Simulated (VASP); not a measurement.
All values below come from optB88-vdW, VASP's PBE PAW potentials (set 64) (plane waves; VASP 6.6.1).

Input for VASP

**POSCAR**
```
MoSe2 monolayer
3.3272290
  1.0000000845   0.0000000000   0.0000000000
 -0.5000000423   0.8660255972   0.0000000000
  0.0000000000   0.0000000000   5.9410293793
Mo Se
1 2
Cartesian
  0.5000005423   0.2886749104   2.9705146897
 -0.0000005000   0.5773506868   3.4745279496
 -0.0000005000   0.5773506868   2.4665014298
```

### INCAR
```
! general
SYSTEM    =  MoSe2 monolayer
PREC      =  Normal
ENCUT     =  400
LREAL     =  .False.
LASPH     =  .True.

! electronic loop
EDIFF     =  1E-6
NELM      =  100
NELMIN    =  4
ALGO      =  Normal
LMAXMIX   =  4

! smearing
ISMEAR    =  0
SIGMA     =  0.05

! functional
GGA       =  BO
LUSE_VDW  =  .True.
AGGAC     =  0.0
PARAM1    =  0.1833333333
PARAM2    =  0.22

! output
LWAVE     =  .False.
LCHARG    =  .False.
LORBIT    =  11
LVHAR     =  .True.
```

KPOINTS:
```
Automatic mesh
0
Gamma
12 12 1
0 0 0
```

POTCAR, in this order: Mo_sv Se (PBE.64 set). Program: vasp_std. Read from the step before: WAVECAR.

Output

**OUTCAR**
```
 ion  position               nearest neighbor table
   1  0.667  0.333  0.500-   2 2.55   3 2.55   2 2.55   3 2.55   2 2.55   3 2.55
   2  0.333  0.667  0.585-   1 2.55   1 2.55   1 2.55
   3  0.333  0.667  0.415-   1 2.55   1 2.55   1 2.55
  LATTYP: Found a hexagonal cell.
 ALAT       =     3.3272292813
 C/A-ratio  =     5.9410288771
 Subroutine PRICEL returns:
 Original cell was already a primitive cell.
 Subroutine GETGRP returns: Found 12 space group operations
The static configuration has the point symmetry D_3h.
The dynamic configuration has the point symmetry D_3h.
 Subroutine INISYM returns: Found 12 space group operations
 Subroutine IBZKPT returns following result:
 Found     19 irreducible k-points:

 Following reciprocal coordinates:
            Coordinates               Weight
  0.000000  0.000000  0.000000      1.000000
  0.083333  0.000000  0.000000      6.000000
  0.166667  0.000000  0.000000      6.000000
  0.250000  0.000000  0.000000      6.000000
  0.333333  0.000000  0.000000      6.000000
  0.416667  0.000000  0.000000      6.000000
  0.500000  0.000000  0.000000      3.000000
  0.083333  0.083333  0.000000      6.000000
  0.166667  0.083333  0.000000     12.000000
  0.250000  0.083333  0.000000     12.000000
  0.333333  0.083333  0.000000     12.000000
  0.416667  0.083333  0.000000     12.000000
  0.166667  0.166667  0.000000      6.000000
  0.250000  0.166667  0.000000     12.000000
  0.333333  0.166667  0.000000     12.000000
  0.416667  0.166667  0.000000      6.000000
  0.250000  0.250000  0.000000      6.000000
  0.333333  0.250000  0.000000     12.000000
  0.333333  0.333333  0.000000      2.000000
   k-points           NKPTS =     19   k-points in BZ     NKDIM =     19   number of bands    NBANDS=     17
   number of dos      NEDOS =    301   number of ions     NIONS =      3
   total plane-waves  NPLWV =  25088
...
```

OSZICAR:
```
       N       E                     dE             d eps       ncg     rms          rms(c)
DAV:   1    -0.132712009297E+02   -0.13271E+02   -0.27627E-03   819   0.732E-01    0.174E-02
DAV:   2    -0.132712480790E+02   -0.47149E-04   -0.38825E-04   806   0.785E-02    0.177E-02
DAV:   3    -0.132712375259E+02    0.10553E-04   -0.30132E-05   676   0.382E-02    0.366E-03
DAV:   4    -0.132712417572E+02   -0.42313E-05   -0.84187E-06   671   0.201E-02    0.334E-03
DAV:   5    -0.132712392079E+02    0.25493E-05   -0.35159E-06   551   0.145E-02    0.143E-03
DAV:   6    -0.132712337590E+02    0.54489E-05   -0.39212E-06   559   0.152E-02    0.148E-03
DAV:   7    -0.132712249649E+02    0.87941E-05   -0.96166E-06   823   0.217E-02    0.560E-04
DAV:   8    -0.132712180791E+02    0.68858E-05   -0.27693E-06   487   0.144E-02    0.363E-04
DAV:   9    -0.132711969884E+02    0.21091E-04   -0.73502E-06   710   0.216E-02    0.354E-04
DAV:  10    -0.132711919118E+02    0.50766E-05   -0.52785E-06   535   0.194E-02    0.253E-04
DAV:  11    -0.132711872261E+02    0.46857E-05   -0.90522E-06   795   0.211E-02    0.191E-04
DAV:  12    -0.132711827150E+02    0.45111E-05   -0.64215E-06   535   0.200E-02    0.122E-04
DAV:  13    -0.132711852798E+02   -0.25648E-05   -0.27334E-05   679   0.179E-02    0.127E-04
DAV:  14    -0.132711802290E+02    0.50508E-05   -0.57323E-05   511   0.204E-02    0.119E-04
DAV:  15    -0.132711853559E+02   -0.51270E-05   -0.68536E-06   487   0.176E-02    0.114E-04
DAV:  16    -0.132711828990E+02    0.24570E-05   -0.66400E-06   487   0.177E-02    0.998E-05
DAV:  17    -0.132711796235E+02    0.32755E-05   -0.86157E-06   503   0.165E-02    0.940E-05
DAV:  18    -0.132711792926E+02    0.33093E-06   -0.38204E-06   511   0.186E-02
   1 F= -.13271179E+02 E0= -.13271179E+02  d E =-.103648E-17
```

File OUTCAR:
```
------------------------ aborting loop because EDIFF is reached ----------------------------------------
  FORCE on cell =-STRESS in cart. coord.  units (eV):
  Direction    XX          YY          ZZ          XY          YZ          ZX
  --------------------------------------------------------------------------------------
  Total       -0.0815466     -0.0815466     -0.0632582      0.0000000      0.0000000     -0.0000000
  in kB       -0.6894073     -0.6894075     -0.5347941      0.0000000      0.0000000     -0.0000000
  external PRESSURE =      -0.6378696 kB  Pullay stress =       0.0000000 kB
  volume of cell :      189.51
      direct lattice vectors                 reciprocal lattice vectors
     3.327229281  0.000000000  0.000000000     0.300550373  0.173522814  0.000000000
    -1.663614641  2.881465482  0.000000000     0.000000000  0.347045629  0.000000000
     0.000000000  0.000000000 19.767165241     0.000000000  0.000000000  0.050588943
 POSITION                                       TOTAL-FORCE (eV/Angst)
 -----------------------------------------------------------------------------------
      1.66362      0.96049      9.88358        -0.000000      0.000000      0.000000
     -0.00000      1.92098     11.56055        -0.000000     -0.000000      0.019148
     -0.00000      1.92098      8.20662         0.000000      0.000000     -0.019148
 -----------------------------------------------------------------------------------
    total drift:                               -0.002100      0.001207     -0.000000
  FREE ENERGIE OF THE ION-ELECTRON SYSTEM (eV)
  ---------------------------------------------------
  free  energy   TOTEN  =       -13.2711792926 eV

  energy  without entropy=      -13.2711792926  energy(sigma->0) =      -13.27117929

 total charge

# of ion       s       p       d       tot
------------------------------------------
    1        2.268   6.172   3.932  12.372
    2        1.485   2.331   0.058   3.873
    3        1.485   2.331   0.058   3.873
--------------------------------------------------
tot          5.238  10.833   4.047  20.119
```
(Selected blocks of OUTCAR.)

The cell is a sheet with vacuum, built from MoSe2 (2H layered).
